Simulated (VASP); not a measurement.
# CsRe (F-43m) in VASP: notebook

The runs below take CsRe through band structure, with PBEsol, RPBE, revPBE, BLYP.

Program: VASP 6.6.1. These are calculated values, not measurements. Logs are shortened: lines on timing, memory, paths and dates and some standing lists are left out, and cuts for length are marked.

## 1. Starting point

Symmetry: F-43m, No. 216, cubic system. The conventional cell has a = 6.845 Å, b = 6.845 Å, c = 6.845 Å, α = 90.00°, β = 90.00°, γ = 90.00°. Cs (site symmetry -43m) is surrounded by 4 Re at 2.96 Å. Re (site symmetry -43m) is surrounded by 4 Cs at 2.96 Å.

The cell was built by a generator and needn't be a form met in nature.

## 2. Band structure, PBEsol

The input, INCAR:

```
  ALGO = Normal
  EDIFF = 1E-7
  ENCUT = 520
  GGA = PS
  ISIF = 2
  ISMEAR = -1
  LASPH = T
  LCHARG = F
  LMAXMIX = 4
  LREAL = F
  LWAVE = F
  NBANDS = 15
  NELM = 100
  PREC = Accurate
  SIGMA = 0.05
```

The input, KPOINTS:

```
k-points
0
Gamma
  7 7 7
```

The input, POSCAR:

```
CsRe
1.0
    0.0000000000      3.4223023900      3.4223023900
    3.4223023900      0.0000000000      3.4223023900
    3.4223023900      3.4223023900      0.0000000000
Cs Re
1 1
Direct
    0.2500000000      0.2500000000      0.2500000000
    0.5000000000      0.5000000000      0.5000000000
```

The input, KPOINTS_OPT:

```
path GXWKGLUWLK,UX
10
line-mode
reciprocal
 0.0000000000  0.0000000000  0.0000000000  G
 0.5000000000  0.0000000000  0.5000000000  X

 0.5000000000  0.0000000000  0.5000000000  X
 0.5000000000  0.2500000000  0.7500000000  W

 0.5000000000  0.2500000000  0.7500000000  W
 0.3750000000  0.3750000000  0.7500000000  K

 0.3750000000  0.3750000000  0.7500000000  K
 0.0000000000  0.0000000000  0.0000000000  G

 0.0000000000  0.0000000000  0.0000000000  G
 0.5000000000  0.5000000000  0.5000000000  L

 0.5000000000  0.5000000000  0.5000000000  L
 0.6250000000  0.2500000000  0.6250000000  U

 0.6250000000  0.2500000000  0.6250000000  U
 0.5000000000  0.2500000000  0.7500000000  W

 0.5000000000  0.2500000000  0.7500000000  W
 0.5000000000  0.5000000000  0.5000000000  L

 0.5000000000  0.5000000000  0.5000000000  L
 0.3750000000  0.3750000000  0.7500000000  K

 0.6250000000  0.2500000000  0.6250000000  U
 0.5000000000  0.0000000000  0.5000000000  X
```

Potentials or basis: VASP PAW PBE potentials, release 64 (Cs_sv, Re).

The run is started by

```
$ cat potpaw_PBE.64/Cs_sv/POTCAR potpaw_PBE.64/Re/POTCAR > POTCAR
$ mpirun -np 1 vasp_std > vasp.out
```

OUTCAR:

```text
EDIFF = 1E-7
   ENCUT = 520
   GGA = PS
   ISIF = 2
   ISMEAR = -1
   LASPH = T
   LREAL = F
   NELM = 100
   PREC = Accurate

 ion  position               nearest neighbor table
   1  0.250  0.250  0.250-   2 2.96   2 2.96   2 2.96   2 2.96
   2  0.500  0.500  0.500-   1 2.96   1 2.96   1 2.96   1 2.96

  LATTYP: Found a face centered cubic cell.
 ALAT       =     6.8446047800

  Lattice vectors:

 A1 = (   0.0000000000,   3.4223023900,   3.4223023900)
 A2 = (   3.4223023900,   0.0000000000,   3.4223023900)
 A3 = (   3.4223023900,   3.4223023900,   0.0000000000)

Analysis of symmetry for initial positions (statically):
=====================================================================
 Subroutine PRICEL returns:
 Original cell was already a primitive cell.

 Routine SETGRP: Setting up the symmetry group for a
 face centered cubic supercell.

 Subroutine GETGRP returns: Found 24 space group operations
 (whereof 24 operations were pure point group operations)
 out of a pool of 48 trial point group operations.

The static configuration has the point symmetry T_d .

Analysis of symmetry for dynamics (positions and initial velocities):
=====================================================================
 Subroutine PRICEL returns:
 Original cell was already a primitive cell.

 Routine SETGRP: Setting up the symmetry group for a
 face centered cubic supercell.

 Subroutine GETGRP returns: Found 24 space group operations
 (whereof 24 operations were pure point group operations)
 out of a pool of 48 trial point group operations.

The dynamic configuration has the point symmetry T_d .

 Subroutine INISYM returns: Found 24 space group operations
 (whereof 24 operations are pure point group operations),
 and found     1 'primitive' translations

----------------------------------------------------------------------------------------

                                     Primitive cell

  volume of cell :      80.1651

  direct lattice vectors                    reciprocal lattice vectors
     0.000000000  3.422302390  3.422302390    -0.146100474  0.146100474  0.146100474
     3.422302390  0.000000000  3.422302390     0.146100474 -0.146100474  0.146100474
     3.422302390  3.422302390  0.000000000     0.146100474  0.146100474 -0.146100474

  length of vectors
     4.839866454  4.839866454  4.839866454     0.253053443  0.253053443  0.253053443

  position of ions in fractional coordinates (direct lattice)
     0.250000000  0.250000000  0.250000000
     0.500000000  0.500000000  0.500000000

  ion indices of the primitive-cell ions
   primitive index   ion index
                 1           1
                 2           2

----------------------------------------------------------------------------------------

 KPOINTS: k-points

Automatic generation of k-mesh.
 Grid dimensions read from file:
 generate k-points for:    7    7    7

 Generating k-lattice:

  Cartesian coordinates                     Fractional coordinates (reciprocal lattice)
    -0.020871496  0.020871496  0.020871496     0.142857143  0.000000000  0.000000000
     0.020871496 -0.020871496  0.020871496     0.000000000  0.142857143  0.000000000
     0.020871496  0.020871496 -0.020871496     0.000000000  0.000000000  0.142857143

  Length of vectors
     0.036150492  0.036150492  0.036150492

  Shift w.r.t. Gamma in fractional coordinates (k-lattice)
     0.000000000  0.000000000  0.000000000

 Subroutine IBZKPT returns following result:
 ===========================================

 Found     20 irreducible k-points:

 Following reciprocal coordinates:
            Coordinates               Weight
  0.000000  0.000000  0.000000      1.000000
  0.142857  0.000000  0.000000      8.000000
  0.285714  0.000000  0.000000      8.000000
  0.428571  0.000000  0.000000      8.000000
  0.142857  0.142857  0.000000      6.000000
  0.285714  0.142857  0.000000     24.000000
[... 12 lines left out ...]
 -0.428571  0.428571  0.142857     24.000000
 -0.285714  0.428571  0.142857     24.000000
   k-points           NKPTS =     20   k-points in BZ     NKDIM =     20   number of bands    NBANDS=     15
   number of dos      NEDOS =    301   number of ions     NIONS =      2
   total plane-waves  NPLWV =  46656
   dimension x,y,z NGX =    36 NGY =   36 NGZ =   36
   dimension x,y,z NGXF=    72 NGYF=   72 NGZF=   72
   ions per type =               1   1
   NGX,Y,Z   is equivalent  to a cutoff of  12.37, 12.37, 12.37 a.u.
   NGXF,Y,Z  is equivalent  to a cutoff of  24.73, 24.73, 24.73 a.u.
 SYSTEM =  unknown system
   PREC   = accura    normal or accurate (medium, high low for compatibility)
   ISTART =      0    job   : 0-new  1-cont  2-samecut
   ICHARG =      2    charge: 1-file 2-atom 10-const
   ISPIN  =      1    spin polarized calculation?
   LNONCOLLINEAR =      F non collinear calculations
   LSORBIT =      F    spin-orbit coupling
   LASPH  =      T    aspherical Exc in radial PAW
   ENCUT  =  520.0 eV  38.22 Ry    6.18 a.u.   9.00  9.00  9.00*2*pi/ulx,y,z
   NELM   =    100;   NELMIN=  2; NELMDL= -5     # of ELM steps
   EDIFF  = 0.1E-06   stopping-criterion for ELM
   LREAL  =      F    real-space projection
   EDIFFG = 0.1E-05   stopping-criterion for IOM
   NSW    =      0    number of steps for IOM
   IBRION =     -1    ionic relax: 0-MD 1-quasi-New 2-CG
   NFREE  =      0    steps in history (QN), initial steepest desc. (CG)
   ISIF   =      2    stress and relaxation
   ISYM   =      2    0-nonsym 1-usesym 2-fastsym
   POTIM  = 0.5000    time-step for ionic-motion
   TEBEG  =    0.0;   TEEND  =   0.0 temperature during run
   PSTRESS=    0.0 pullay stress
   NELECT =      16.0000    total number of electrons
   NUPDOWN=      -1.0000    fix difference up-down
   EMIN   =  10.00;   EMAX   =-10.00  energy-range for DOS
   EFERMI =   0.00;   METHOD = LEGACY
   ISMEAR =    -1;   SIGMA  =   0.05  broadening in eV -4-tet -1-fermi 0-gaus
   EFERMI_NEDOS =   21; number of points for ismear=-14 and -15
   IALGO  =     38    algorithm
   IMIX   =      4    mixing-type and parameters
     AMIX     =   0.40;   BMIX     =  1.00
     AMIX_MAG =   1.60;   BMIX_MAG =  1.00
  volume/ion in A,a.u.               =      40.08       270.49
  Fermi-wavevector in a.u.,A,eV,Ry     =   0.956724  1.807945 12.453683  0.915320
  Thomas-Fermi vector in A             =   2.085677
   LORBIT       =      0    0 simple, 1 ext, 2 COOP (PROOUT), +10 PAW based schemes
   GGA     = PS    functional components
   LHFCALC =     F    Hartree Fock is set to
   AEXX    =    0.0000 exact exchange contribution
   IVDW    =     0    specifies the selected vdW correction
   LEPSILON=     F    determine dielectric tensor
   LRPA    =     F    only Hartree local field effects (RPA)
 non-spin polarized calculation
  energy-cutoff  :      520.00
  volume of cell :       80.17
 maximum number of plane-waves:      2180
   NGX = 17   NGY = 17   NGZ = 17

 number of electron      16.0000001 magnetization

 Free energy of the ion-electron system (eV)
  ---------------------------------------------------
  ext. energy  EPLUGINS =         0.00000000
  ---------------------------------------------------
  free energy    TOTEN  =        -5.64327406 eV

  energy without entropy =       -5.58106939  energy(sigma->0) =       -5.61217173

 E-fermi :   1.1279     XC(G=0):  -8.6624

 val. band max:        1.1142280443   @ k =   0.4286   0.2857   0.0000
 cond. band min:       1.1515045624   @ k =  -0.4286   0.4286   0.0000
 fundamental gap:      0.0372765181
 Fermi energy:         1.1279208361

 k-point     1 :       0.0000    0.0000    0.0000
  band No.  band energies     occupation
      1     -20.6993      2.00000
      2      -7.6599      2.00000
      3      -7.6599      2.00000
      4      -7.6599      2.00000
      5      -1.2063      2.00000
      6       0.5309      1.99999
      7       0.5309      1.99999
      8       1.6115      0.00013
      9       1.6115      0.00013
     10       1.6115      0.00013
     11       4.5362      0.00000
     12       4.5362      0.00000
     13       4.5362      0.00000
     14       7.8620      0.00000
     15       8.8709      0.00000

 k-point     2 :       0.1429    0.0000    0.0000
  band No.  band energies     occupation
      1     -20.6898      2.00000
      2      -7.7567      2.00000
      3      -7.6586      2.00000
      4      -7.6586      2.00000
      5      -0.8738      2.00000
      6       0.4944      1.99999
      7       0.4944      1.99999
      8       1.4289      0.00485
      9       1.6072      0.00014
     10       1.6072      0.00014
     11       4.0403      0.00000
     12       4.6733      0.00000
     13       4.6733      0.00000
     14       8.5365      0.00000
     15       8.6079      0.00000

 k-point     3 :       0.2857    0.0000    0.0000
  band No.  band energies     occupation
      1     -20.6683      2.00000
      2      -7.9516      2.00000
      3      -7.6561      2.00000
      4      -7.6561      2.00000
      5      -0.1286      2.00000
      6       0.4956      1.99999
      7       0.4956      1.99999
      8       0.9799      1.90153
      9       1.4739      0.00197
     10       1.4739      0.00197
     11       3.6217      0.00000
     12       5.0161      0.00000
     13       5.0161      0.00000
     14       8.3383      0.00000
     15       8.3687      0.00000
[... 271 lines left out ...]
 k-point    19 :      -0.4286    0.4286    0.1429
  band No.  band energies     occupation
      1     -20.6343      2.00000
      2      -8.0912      2.00000
      3      -7.7558      2.00000
      4      -7.6784      2.00000
      5       0.0630      2.00000
      6       0.2405      2.00000
      7       0.8061      1.99680
      8       1.0352      1.72946
      9       1.2289      0.23414
     10       1.7323      0.00001
     11       3.4903      0.00000
     12       5.3126      0.00000
     13       6.1836      0.00000
     14       7.0737      0.00000
     15       8.5183      0.00000

 k-point    20 :      -0.2857    0.4286    0.1429
  band No.  band energies     occupation
      1     -20.6329      2.00000
      2      -8.0353      2.00000
      3      -7.8321      2.00000
      4      -7.6760      2.00000
      5       0.0550      2.00000
      6       0.2726      2.00000
      7       0.7052      1.99957
      8       1.0694      1.52613
      9       1.3852      0.01157
     10       1.6381      0.00007
     11       3.9869      0.00000
     12       4.7169      0.00000
     13       5.9846      0.00000
     14       7.1411      0.00000
     15       8.6795      0.00000

------------------------ aborting loop because EDIFF is reached ----------------------------------------

  FORCE on cell =-STRESS in cart. coord.  units (eV):
  Direction    XX          YY          ZZ          XY          YZ          ZX
  --------------------------------------------------------------------------------------
  -------------------------------------------------------------------------------------
  Total       -1.4828316     -1.4828316     -1.4828316      0.0000000      0.0000000      0.0000000
  in kB      -29.6358425    -29.6358425    -29.6358425      0.0000000      0.0000000      0.0000000
  external PRESSURE =     -29.6358425 kB  Pullay stress =       0.0000000 kB

 VOLUME and BASIS-vectors are now :
 -----------------------------------------------------------------------------
  energy-cutoff  :      520.00
  volume of cell :       80.17
      direct lattice vectors                 reciprocal lattice vectors
     0.000000000  3.422302390  3.422302390    -0.146100474  0.146100474  0.146100474
     3.422302390  0.000000000  3.422302390     0.146100474 -0.146100474  0.146100474
     3.422302390  3.422302390  0.000000000     0.146100474  0.146100474 -0.146100474

 POSITION                                       TOTAL-FORCE (eV/Angst)
 -----------------------------------------------------------------------------------
      1.71115      1.71115      1.71115         0.000000      0.000000      0.000000
      3.42230      3.42230      3.42230        -0.000000     -0.000000     -0.000000
 -----------------------------------------------------------------------------------
    total drift:                               -0.000000     -0.000000     -0.000000

  FREE ENERGIE OF THE ION-ELECTRON SYSTEM (eV)
  ---------------------------------------------------
  free  energy   TOTEN  =        -5.6432740638 eV

  energy  without entropy=       -5.5810693869  energy(sigma->0) =       -5.61217173
```

Wall time 88 s (1 thread of Intel Xeon Platinum 8259CL at 2.50GHz (Skylake/Cascade Lake), shared host); peak memory 0.2 GiB.

Results:

| Item | Value |
| --- | --- |
| Free energy | -5.6433 eV |
| Pressure | -3.0 GPa |
| Band gap along the path | none (metal or under the smearing width) |

Levels at the corners of the path, in eV from the Fermi level:
| point | band 6 | band 7 | band 8 | band 9 | band 10 | band 11 |
| --- | --- | --- | --- | --- | --- | --- |
| Γ | -0.60 | -0.60 | 0.48 | 0.48 | 0.48 | 3.41 |
| X | -1.00 | -0.18 | -0.18 | -0.11 | 0.91 | 1.96 |
| X | -1.00 | -0.18 | -0.18 | -0.11 | 0.91 | 1.96 |
| W | -0.92 | -0.40 | -0.08 | 0.30 | 0.57 | 2.99 |
| W | -0.92 | -0.40 | -0.08 | 0.30 | 0.57 | 2.99 |
| K | -0.77 | -0.47 | -0.04 | 0.14 | 0.59 | 2.50 |
| K | -0.77 | -0.47 | -0.04 | 0.14 | 0.59 | 2.50 |
| Γ | -0.60 | -0.60 | 0.48 | 0.48 | 0.48 | 3.41 |
| Γ | -0.60 | -0.60 | 0.48 | 0.48 | 0.48 | 3.41 |
| L | -0.51 | -0.48 | -0.48 | 0.04 | 0.04 | 2.76 |
| L | -0.51 | -0.48 | -0.48 | 0.04 | 0.04 | 2.76 |
| U | -0.77 | -0.47 | -0.04 | 0.14 | 0.59 | 2.50 |
| U | -0.77 | -0.47 | -0.04 | 0.14 | 0.59 | 2.50 |
| W | -0.92 | -0.40 | -0.08 | 0.30 | 0.57 | 2.99 |
| W | -0.92 | -0.40 | -0.08 | 0.30 | 0.57 | 2.99 |
| L | -0.51 | -0.48 | -0.48 | 0.04 | 0.04 | 2.76 |
| L | -0.51 | -0.48 | -0.48 | 0.04 | 0.04 | 2.76 |
| K | -0.77 | -0.47 | -0.04 | 0.14 | 0.59 | 2.50 |
| U | -0.77 | -0.47 | -0.04 | 0.14 | 0.59 | 2.50 |
| X | -1.00 | -0.18 | -0.18 | -0.11 | 0.91 | 1.96 |

Caveat: the PAW data sets were made with another functional, which shifts forces and pressure a little; spin-orbit coupling is left out, which moves the levels of the heavy elements.

## 3. Band structure, RPBE

Changes to INCAR since step 2:

```diff
@@ -3,3 +3,3 @@
   ENCUT = 520
-  GGA = PS
+  GGA = RP
   ISIF = 2
```

KPOINTS is that of step 2.

POSCAR is that of step 2.

KPOINTS_OPT is that of step 2.

Potentials or basis: VASP PAW PBE potentials, release 64 (Cs_sv, Re).

The run is started by

```
$ cat potpaw_PBE.64/Cs_sv/POTCAR potpaw_PBE.64/Re/POTCAR > POTCAR
$ mpirun -np 1 vasp_std > vasp.out
```

Run time: 96 s. Hardware: 1 thread of Intel Xeon Platinum 8259CL at 2.50GHz (Skylake/Cascade Lake), shared host; peak memory 0.23 GiB.

Results (log left out):

| Property | Result |
| --- | --- |
| Free energy | -4.0036 eV |
| Pressure | 0.5 GPa |
| Band gap along the path | none (metal or under the smearing width) |

Levels at the corners of the path, in eV from the Fermi level:
```csv
point,band 5,band 6,band 7,band 8,band 9,band 10,band 11,band 12
Γ,-2.27,-0.63,-0.63,0.48,0.48,0.48,3.40,3.40
X,-1.05,-0.98,-0.17,-0.17,-0.15,0.88,2.02,5.13
X,-1.05,-0.98,-0.17,-0.17,-0.15,0.88,2.02,5.13
W,-1.05,-0.92,-0.43,-0.06,0.28,0.54,3.01,3.46
W,-1.05,-0.92,-0.43,-0.06,0.28,0.54,3.01,3.46
K,-1.09,-0.77,-0.48,-0.03,0.12,0.57,2.54,4.48
K,-1.09,-0.77,-0.48,-0.03,0.12,0.57,2.54,4.48
Γ,-2.27,-0.63,-0.63,0.48,0.48,0.48,3.40,3.40
Γ,-2.27,-0.63,-0.63,0.48,0.48,0.48,3.40,3.40
L,-0.66,-0.51,-0.51,-0.49,0.04,0.04,2.85,4.20
L,-0.66,-0.51,-0.51,-0.49,0.04,0.04,2.85,4.20
U,-1.09,-0.77,-0.48,-0.03,0.12,0.57,2.54,4.48
U,-1.09,-0.77,-0.48,-0.03,0.12,0.57,2.54,4.48
W,-1.05,-0.92,-0.43,-0.06,0.28,0.54,3.01,3.46
W,-1.05,-0.92,-0.43,-0.06,0.28,0.54,3.01,3.46
L,-0.66,-0.51,-0.51,-0.49,0.04,0.04,2.85,4.20
L,-0.66,-0.51,-0.51,-0.49,0.04,0.04,2.85,4.20
K,-1.09,-0.77,-0.48,-0.03,0.12,0.57,2.54,4.48
U,-1.09,-0.77,-0.48,-0.03,0.12,0.57,2.54,4.48
X,-1.05,-0.98,-0.17,-0.17,-0.15,0.88,2.02,5.13
```

Caveat: the PAW data sets were made with another functional, which shifts forces and pressure a little; spin-orbit coupling is left out, which moves the levels of the heavy elements.

## 4. Band structure, revPBE

Changes to INCAR since step 3:

```diff
@@ -3,3 +3,3 @@
   ENCUT = 520
-  GGA = RP
+  GGA = RE
   ISIF = 2
```

KPOINTS is that of step 3.

POSCAR is that of step 3.

KPOINTS_OPT is that of step 3.

The run is started by

```
$ cat potpaw_PBE.64/Cs_sv/POTCAR potpaw_PBE.64/Re/POTCAR > POTCAR
$ mpirun -np 1 vasp_std > vasp.out
```

Run time: 91 s. Hardware: 1 thread of Intel Xeon Platinum 8259CL at 2.50GHz (Skylake/Cascade Lake), shared host; peak memory 0.22 GiB.

It converged, with:

| Quantity | Value |
| --- | --- |
| Free energy | -4.1586 eV |
| Pressure | 0.1 GPa |
| Band gap along the path | none (metal or under the smearing width) |

Levels at the corners of the path, in eV from the Fermi level:
```csv
point,band 6,band 7,band 8,band 9,band 10,band 11
Γ,-0.63,-0.63,0.48,0.48,0.48,3.40
X,-0.98,-0.17,-0.17,-0.14,0.88,2.01
X,-0.98,-0.17,-0.17,-0.14,0.88,2.01
W,-0.92,-0.42,-0.07,0.28,0.55,3.01
W,-0.92,-0.42,-0.07,0.28,0.55,3.01
K,-0.77,-0.48,-0.03,0.12,0.57,2.54
K,-0.77,-0.48,-0.03,0.12,0.57,2.54
Γ,-0.63,-0.63,0.48,0.48,0.48,3.40
Γ,-0.63,-0.63,0.48,0.48,0.48,3.40
L,-0.51,-0.51,-0.49,0.04,0.04,2.84
L,-0.51,-0.51,-0.49,0.04,0.04,2.84
U,-0.77,-0.48,-0.03,0.12,0.57,2.54
U,-0.77,-0.48,-0.03,0.12,0.57,2.54
W,-0.92,-0.42,-0.07,0.28,0.55,3.01
W,-0.92,-0.42,-0.07,0.28,0.55,3.01
L,-0.51,-0.51,-0.49,0.04,0.04,2.84
L,-0.51,-0.51,-0.49,0.04,0.04,2.84
K,-0.77,-0.48,-0.03,0.12,0.57,2.54
U,-0.77,-0.48,-0.03,0.12,0.57,2.54
X,-0.98,-0.17,-0.17,-0.14,0.88,2.01
```

Caveat: the PAW data sets were made with another functional, which shifts forces and pressure a little; spin-orbit coupling is left out, which moves the levels of the heavy elements.

(Continued in part 2 of 2.)
